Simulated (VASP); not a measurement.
# KLuO2 (Cm) in VASP: single point with PBEsol

Aim: the single point of KLuO2 with PBEsol.

All numbers are computed with VASP 6.6.1; they aren't measurements. Logs are shortened: lines on timing, memory, paths and dates and some standing lists are left out, and cuts for length are marked.

## Step 1: The cell of the first run

The structure is monoclinic, space group Cm (No. 8). Conventional cell: a = 5.816 Å, b = 3.358 Å, c = 6.435 Å, α = 90.00°, β = 107.53°, γ = 90.00°. Within 3.7 Å of K (site symmetry m) lie 6 O at 2.68 to 2.79 Å and 6 K at 3.36 Å and 6 Lu at 3.59 to 3.67 Å. Lu (site symmetry m) has 6 O at 2.25 Å within 3.0 Å. Within 3.0 Å of O (site symmetry m) lie 3 Lu at 2.25 Å and 3 K at 2.71 to 2.79 Å and 3 O at 2.99 Å. Within 3.0 Å of O (site symmetry m) lie 3 Lu at 2.25 Å and 3 K at 2.68 to 2.77 Å and 3 O at 2.99 Å.

## Step 2: Single point, PBEsol (atom 1 (K) moved 0.08 Å along y)

The input, INCAR:

```
SYSTEM = KLuO2
ALGO     = Normal         ! electronic algorithm
EDIFF    = 1E-6           ! SCF threshold, eV
ENCUT    = 520            ! plane-wave cutoff, eV
GGA      = PS             ! functional
ISIF     = 2              ! what is computed and relaxed
ISMEAR   = 0              ! smearing method
LASPH    = .True.         ! aspherical terms in the spheres
LCHARG   = .True.         ! write CHGCAR
LELF     = .True.         ! ELF
LREAL    = .False.        ! projectors in reciprocal space
LVHAR    = .True.       
LWAVE    = .False.        ! write WAVECAR
NBANDS   = 31             ! bands
NELM     = 80             ! most SCF steps
PREC     = Accurate       ! precision mode
SIGMA    = 0.05           ! smearing width, eV
```

The input, KPOINTS:

```
k-points
0
Gamma
  10 10 10
  0 0 0
```

The input, POSCAR:

```
KLuO2
1.0
    1.6787907882      0.9692503135      6.1365230030
   -1.6787907882      0.9692503135      6.1365230030
    0.0000000000     -1.9385006269      6.1365230030
K Lu O
1 1 2
Direct
    0.5137563364      0.5137563364      0.4724873273
    0.0000000000      0.0000000000      0.0000000000
    0.2716102129      0.2716102129      0.2716102129
    0.7283897871      0.7283897871      0.7283897871
```

Potentials or basis: VASP PAW PBE potentials, release 64 (K_sv, Lu, O).

Run with:

```bash
$ cat potpaw_PBE.64/K_sv/POTCAR potpaw_PBE.64/Lu/POTCAR potpaw_PBE.64/O/POTCAR > POTCAR
$ mpirun -np 1 vasp_std > vasp.out
```

OUTCAR:

```text
SYSTEM = KLuO2
   EDIFF = 1E-6
   ENCUT = 520
   GGA = PS
   ISIF = 2
   ISMEAR = 0
   LASPH = .True.
   LREAL = .False.
   NELM = 80
   PREC = Accurate

 ion  position               nearest neighbor table
   1  0.514  0.514  0.472-   4 2.68   3 2.71   3 2.71   4 2.77   4 2.77   3 2.79   2 3.59   2 3.61
                             2 3.61   2 3.65   2 3.65   2 3.67
   2  0.000  0.000  0.000-   4 2.25   3 2.25   4 2.25   4 2.25   3 2.25   3 2.25   1 3.59   1 3.61
                             1 3.61   1 3.65   1 3.65   1 3.67
   3  0.272  0.272  0.272-   2 2.25   2 2.25   2 2.25   1 2.71   1 2.71   1 2.79
   4  0.728  0.728  0.728-   2 2.25   2 2.25   2 2.25   1 2.68   1 2.77   1 2.77

  LATTYP: Found a trigonal (rhomboedric) cell.
 ALAT       =     6.4354253354
 COS(alpha) =     0.8638967052

  Lattice vectors:

 A1 = (   1.6787907882,   0.9692503135,   6.1365230030)
 A2 = (  -1.6787907882,   0.9692503135,   6.1365230030)
 A3 = (   0.0000000000,  -1.9385006269,   6.1365230030)

Analysis of symmetry for initial positions (statically):
=====================================================================
 Subroutine PRICEL returns:
 Original cell was already a primitive cell.

 Routine SETGRP: Setting up the symmetry group for a
 trigonal (rhombohedral) supercell.

 Subroutine GETGRP returns: Found  2 space group operations
 (whereof  2 operations were pure point group operations)
 out of a pool of 12 trial point group operations.

The static configuration has the point symmetry C_1h.

Analysis of symmetry for dynamics (positions and initial velocities):
=====================================================================
 Subroutine PRICEL returns:
 Original cell was already a primitive cell.

 Routine SETGRP: Setting up the symmetry group for a
 trigonal (rhombohedral) supercell.

 Subroutine GETGRP returns: Found  2 space group operations
 (whereof  2 operations were pure point group operations)
 out of a pool of 12 trial point group operations.

The dynamic configuration has the point symmetry C_1h.

 Subroutine INISYM returns: Found  2 space group operations
 (whereof  2 operations are pure point group operations),
 and found     1 'primitive' translations

----------------------------------------------------------------------------------------

                                     Primitive cell

  volume of cell :      59.9109

  direct lattice vectors                    reciprocal lattice vectors
     1.678790788  0.969250314  6.136523003     0.297833419  0.171954205  0.054319577
    -1.678790788  0.969250314  6.136523003    -0.297833419  0.171954205  0.054319577
     0.000000000 -1.938500627  6.136523003     0.000000000 -0.343908409  0.054319577

  length of vectors
     6.435425335  6.435425335  6.435425335     0.348171811  0.348171811  0.348171811

  position of ions in fractional coordinates (direct lattice)
     0.513756336  0.513756336  0.472487327
     0.000000000  0.000000000  0.000000000
     0.271610213  0.271610213  0.271610213
     0.728389787  0.728389787  0.728389787

  ion indices of the primitive-cell ions
   primitive index   ion index
                 1           1
                 2           2
                 3           3
                 4           4

----------------------------------------------------------------------------------------

 KPOINTS: k-points

Automatic generation of k-mesh.
 Grid dimensions read from file:
 generate k-points for:   10   10   10

 Generating k-lattice:

  Cartesian coordinates                     Fractional coordinates (reciprocal lattice)
     0.029783342  0.017195420  0.005431958     0.100000000  0.000000000 -0.000000000
    -0.029783342  0.017195420  0.005431958     0.000000000  0.100000000 -0.000000000
     0.000000000 -0.034390841  0.005431958     0.000000000  0.000000000  0.100000000

  Length of vectors
     0.034817181  0.034817181  0.034817181

  Shift w.r.t. Gamma in fractional coordinates (k-lattice)
     0.000000000  0.000000000  0.000000000

 Subroutine IBZKPT returns following result:
 ===========================================

 Found    282 irreducible k-points:

 Following reciprocal coordinates:
            Coordinates               Weight
  0.000000  0.000000  0.000000      1.000000
  0.100000 -0.000000 -0.000000      4.000000
  0.000000  0.000000  0.100000      2.000000
  0.200000 -0.000000 -0.000000      4.000000
  0.000000  0.000000  0.200000      2.000000
  0.300000  0.000000 -0.000000      4.000000
[... 16 lines left out ...]
  0.500000  0.100000 -0.000000      4.000000
  0.500000  0.000000 -0.100000      4.000000
 [... further k-points ...]
   k-points           NKPTS =    282   k-points in BZ     NKDIM =    282   number of bands    NBANDS=     31
   number of dos      NEDOS =    301   number of ions     NIONS =      4
   total plane-waves  NPLWV = 110592
   dimension x,y,z NGX =    48 NGY =   48 NGZ =   48
   dimension x,y,z NGXF=    96 NGYF=   96 NGZF=   96
   ions per type =               1   1   2
   NGX,Y,Z   is equivalent  to a cutoff of  12.40, 12.40, 12.40 a.u.
   NGXF,Y,Z  is equivalent  to a cutoff of  24.80, 24.80, 24.80 a.u.
 SYSTEM =  KLuO2
   PREC   = accura    normal or accurate (medium, high low for compatibility)
   ISTART =      0    job   : 0-new  1-cont  2-samecut
   ICHARG =      2    charge: 1-file 2-atom 10-const
   ISPIN  =      1    spin polarized calculation?
   LNONCOLLINEAR =      F non collinear calculations
   LSORBIT =      F    spin-orbit coupling
   LASPH  =      T    aspherical Exc in radial PAW
   ENCUT  =  520.0 eV  38.22 Ry    6.18 a.u.  11.97 11.97 11.97*2*pi/ulx,y,z
   NELM   =     80;   NELMIN=  2; NELMDL= -5     # of ELM steps
   EDIFF  = 0.1E-05   stopping-criterion for ELM
   LREAL  =      F    real-space projection
   EDIFFG = 0.1E-04   stopping-criterion for IOM
   NSW    =      0    number of steps for IOM
   IBRION =     -1    ionic relax: 0-MD 1-quasi-New 2-CG
   NFREE  =      0    steps in history (QN), initial steepest desc. (CG)
   ISIF   =      2    stress and relaxation
   ISYM   =      2    0-nonsym 1-usesym 2-fastsym
   POTIM  = 0.5000    time-step for ionic-motion
   TEBEG  =    0.0;   TEEND  =   0.0 temperature during run
   PSTRESS=    0.0 pullay stress
   NELECT =      46.0000    total number of electrons
   NUPDOWN=      -1.0000    fix difference up-down
   EMIN   =  10.00;   EMAX   =-10.00  energy-range for DOS
   EFERMI =   0.00;   METHOD = LEGACY
   ISMEAR =     0;   SIGMA  =   0.05  broadening in eV -4-tet -1-fermi 0-gaus
   EFERMI_NEDOS =   21; number of points for ismear=-14 and -15
   IALGO  =     38    algorithm
   IMIX   =      4    mixing-type and parameters
     AMIX     =   0.40;   BMIX     =  1.00
     AMIX_MAG =   1.60;   BMIX_MAG =  1.00
  volume/ion in A,a.u.               =      14.98       101.07
  Fermi-wavevector in a.u.,A,eV,Ry     =   1.499082  2.832854 30.575650  2.247247
  Thomas-Fermi vector in A             =   2.610758
   LORBIT       =      0    0 simple, 1 ext, 2 COOP (PROOUT), +10 PAW based schemes
   GGA     = PS    functional components
   LHFCALC =     F    Hartree Fock is set to
   AEXX    =    0.0000 exact exchange contribution
   IVDW    =     0    specifies the selected vdW correction
   LEPSILON=     F    determine dielectric tensor
   LRPA    =     F    only Hartree local field effects (RPA)
 non-spin polarized calculation
 Gauss-broadening in eV      SIGMA  =   0.05
  energy-cutoff  :      520.00
  volume of cell :       59.91
 maximum number of plane-waves:      1643
   NGX = 23   NGY = 23   NGZ = 23

 number of electron      46.0000009 magnetization

 Free energy of the ion-electron system (eV)
  ---------------------------------------------------
  ext. energy  EPLUGINS =         0.00000000
  ---------------------------------------------------
  free energy    TOTEN  =       -27.71407706 eV

  energy without entropy =      -27.71407706  energy(sigma->0) =      -27.71407706

 E-fermi :   1.3818     XC(G=0): -10.8865

 val. band max:        1.1099098957   @ k =   0.0000   0.0000   0.0000
 cond. band min:       4.7462913680   @ k =   0.5000   0.5000  -0.0000
 fundamental gap:      3.6363814723
 Fermi energy:         1.3817761253

 k-point     1 :       0.0000    0.0000    0.0000
  band No.  band energies     occupation
      1     -52.0825      2.00000
      2     -27.5277      2.00000
      3     -23.1977      2.00000
      4     -22.5862      2.00000
      5     -22.5861      2.00000
      6     -15.2470      2.00000
[... 23 lines left out ...]
     30       9.9562      0.00000
     31      10.0229      0.00000

 k-point     2 :       0.1000   -0.0000   -0.0000
  band No.  band energies     occupation
      1     -52.0792      2.00000
      2     -27.5115      2.00000
      3     -23.1747      2.00000
      4     -22.6772      2.00000
      5     -22.6007      2.00000
      6     -15.1369      2.00000
[... 23 lines left out ...]
     30      10.1422      0.00000
     31      10.4928      0.00000

 k-point     3 :       0.0000    0.0000    0.1000
  band No.  band energies     occupation
      1     -52.0792      2.00000
      2     -27.5115      2.00000
      3     -23.1747      2.00000
      4     -22.6771      2.00000
      5     -22.6008      2.00000
      6     -15.1369      2.00000
[... 23 lines left out ...]
     30      10.1693      0.00000
     31      10.4710      0.00000

 k-point     4 :       0.2000   -0.0000   -0.0000
  band No.  band energies     occupation
      1     -52.0704      2.00000
      2     -27.4690      2.00000
      3     -23.1161      2.00000
      4     -22.9008      2.00000
      5     -22.6387      2.00000
      6     -14.8769      2.00000
[... 23 lines left out ...]
     30      10.3478      0.00000
     31      10.7854      0.00000

 k-point     5 :       0.0000    0.0000    0.2000
  band No.  band energies     occupation
      1     -52.0704      2.00000
      2     -27.4690      2.00000
      3     -23.1162      2.00000
      4     -22.9006      2.00000
      5     -22.6388      2.00000
      6     -14.8770      2.00000
[... 23 lines left out ...]
     30      10.3806      0.00000
     31      10.7575      0.00000
[... 542 lines left out ...]
     30      10.0924      0.00000
     31      11.4185      0.00000

 k-point    22 :       0.1000   -0.0000    0.4000
  band No.  band energies     occupation
      1     -52.0534      2.00000
      2     -27.3852      2.00000
      3     -23.2712      2.00000
      4     -22.9860      2.00000
      5     -22.7506      2.00000
      6     -14.7611      2.00000
[... 23 lines left out ...]
     30      10.1046      0.00000
     31      11.4153      0.00000

 k-point    23 :       0.5000    0.1000   -0.0000
  band No.  band energies     occupation
      1     -52.0473      2.00000
      2     -27.3546      2.00000
      3     -23.3947      2.00000
      4     -22.9387      2.00000
      5     -22.7891      2.00000
      6     -14.8687      2.00000
[... 23 lines left out ...]
     30      10.7177      0.00000
     31      11.5013      0.00000

 k-point    24 :       0.5000    0.0000   -0.1000
  band No.  band energies     occupation
      1     -52.0473      2.00000
      2     -27.3546      2.00000
      3     -23.3947      2.00000
      4     -22.9387      2.00000
      5     -22.7891      2.00000
      6     -14.8688      2.00000
[... 23 lines left out ...]
     30      10.7187      0.00000
     31      11.4964      0.00000

 [... further k-points ...]

------------------------ aborting loop because EDIFF is reached ----------------------------------------

  FORCE on cell =-STRESS in cart. coord.  units (eV):
  Direction    XX          YY          ZZ          XY          YZ          ZX
  --------------------------------------------------------------------------------------
  -------------------------------------------------------------------------------------
  Total        0.2901043      0.2907267      0.2625006      0.0000000     -0.0157646      0.0000000
  in kB        7.7581570      7.7748021      7.0199622      0.0000000     -0.4215863      0.0000000
  external PRESSURE =       7.5176404 kB  Pullay stress =       0.0000000 kB

 VOLUME and BASIS-vectors are now :
 -----------------------------------------------------------------------------
  energy-cutoff  :      520.00
  volume of cell :       59.91
      direct lattice vectors                 reciprocal lattice vectors
     1.678790788  0.969250314  6.136523003     0.297833419  0.171954205  0.054319577
    -1.678790788  0.969250314  6.136523003    -0.297833419  0.171954205  0.054319577
     0.000000000 -1.938500627  6.136523003     0.000000000 -0.343908409  0.054319577

 POSITION                                       TOTAL-FORCE (eV/Angst)
 -----------------------------------------------------------------------------------
      0.00000      0.08000      9.20478         0.000000     -0.117738      0.000982
      0.00000      0.00000      0.00000         0.000000      0.026264     -0.000054
      0.00000      0.00000      5.00023         0.000000      0.041088     -0.043844
      0.00000      0.00000     13.40934         0.000000      0.050385      0.042917
 -----------------------------------------------------------------------------------
    total drift:                               -0.000000      0.000014     -0.000054

  FREE ENERGIE OF THE ION-ELECTRON SYSTEM (eV)
  ---------------------------------------------------
  free  energy   TOTEN  =       -27.7140770577 eV

  energy  without entropy=      -27.7140770577  energy(sigma->0) =      -27.71407706
```

It took 12 min on 1 thread of Intel Xeon 6975P-C (Granite Rapids), shared host; peak memory 0.75 GiB.

What came out:

```yaml
Free_energy: -27.7141 eV
Pressure: 0.8 GPa
Largest_force: 0.118 eV/Å
Band_gap_on_the_k_mesh: 3.64 eV (least direct gap 3.67 eV)
```

Forces on the atoms (eV/Å):
```
K    0.000 -0.118  0.001
Lu   0.000  0.026  0.000
O    0.000  0.041 -0.044
O    0.000  0.050  0.043
```

Levels at points of the mesh, in eV from the valence-band top:
```csv
k point,band 19,band 20,band 21,band 22,band 23,band 24,band 25,band 26,band 27,band 28
"(0.00, 0.00, 0.00)",-1.73,-1.63,-0.17,0.00,0.00,3.67,5.78,6.24,6.24,7.46
"(0.50, 0.00, 0.00)",-1.71,-1.60,-1.53,-0.71,-0.58,4.70,5.39,7.16,8.07,8.95
"(0.00, 0.00, 0.50)",-1.71,-1.60,-1.53,-0.71,-0.58,4.70,5.39,7.15,8.09,8.96
"(0.50, 0.50, 0.00)",-1.71,-1.70,-1.44,-0.48,-0.40,3.64,6.46,7.60,8.42,8.71
"(0.50, 0.00, 0.50)",-1.71,-1.70,-1.44,-0.48,-0.39,3.64,6.46,7.60,8.40,8.72
"(0.50, 0.50, 0.50)",-1.73,-1.63,-0.69,-0.08,-0.08,4.96,5.27,6.44,6.44,7.14
```

Caveat: the cell differs from its parent crystal (atom 1 (K) moved 0.08 Å along y); the PAW data sets were made with another functional, which shifts forces and pressure a little; spin-orbit coupling is left out, which moves the levels of the heavy elements. A k mesh can miss the band edges.
